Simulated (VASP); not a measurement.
The cell holds one NbN (rock salt) (110) slab, with vacuum along c, ions free to move until forces fall under 0.03 eV/Å, no reconstruction beyond this cell, dipole correction on.

Here is the system:

```yaml
crystal:
  lattice:
    - [3.12436, 0.00000, 0.00000]
    - [0.00000, 4.41852, 0.00000]
    - [0.00000, 0.00000, 24.47054]
  atoms:
    - { symbol: Nb, position: [0.00000, 0.00000, 0.34910] }
    - { symbol: Nb, position: [0.50000, 0.50000, 0.39526] }
    - { symbol: Nb, position: [0.00000, 0.00000, 0.47271] }
    - { symbol: Nb, position: [0.50000, 0.50000, 0.52729] }
    - { symbol: Nb, position: [0.00000, 0.00000, 0.60474] }
    - { symbol: Nb, position: [0.50000, 0.50000, 0.65090] }
    - { symbol: N, position: [0.50000, 0.00000, 0.40564] }
    - { symbol: N, position: [0.00000, 0.50000, 0.33724] }
    - { symbol: N, position: [0.50000, 0.00000, 0.53569] }
    - { symbol: N, position: [0.00000, 0.50000, 0.46431] }
    - { symbol: N, position: [0.50000, 0.00000, 0.66276] }
    - { symbol: N, position: [0.00000, 0.50000, 0.59436] }
```

These are PBE GGA, VASP's PBE PAW potentials (set 64) (plane waves; VASP) values and carry that method's errors. Settings: 450 eV cut-off, 9×6×1 Γ-centred mesh, first-order Methfessel-Paxton smearing of 0.10 eV, potentials Nb_sv N.

Slab and bulk use different k-meshes, so the surface energy is good to a few per cent at best. The slab is also thin: Nb and N stay shifted against each other along c right into the middle layers, so it has no bulk-like centre, and the surface energy against undistorted rock salt includes this distortion.

Question: Predict its surface energy, work function, band gap (on the k-mesh).

Answer: 
```
Quantity                                                    Result
------------------------  ----------------------------------------
surface energy                                         123 meV/Å^2
work function                                              3.70 eV
band gap (on the k-mesh)  none (metal, semimetal or under 0.01 eV)
```

The cell is a thin slab with vacuum, built from NbN (rock salt, the cubic δ form, which competes with hexagonal ones): (110) face.
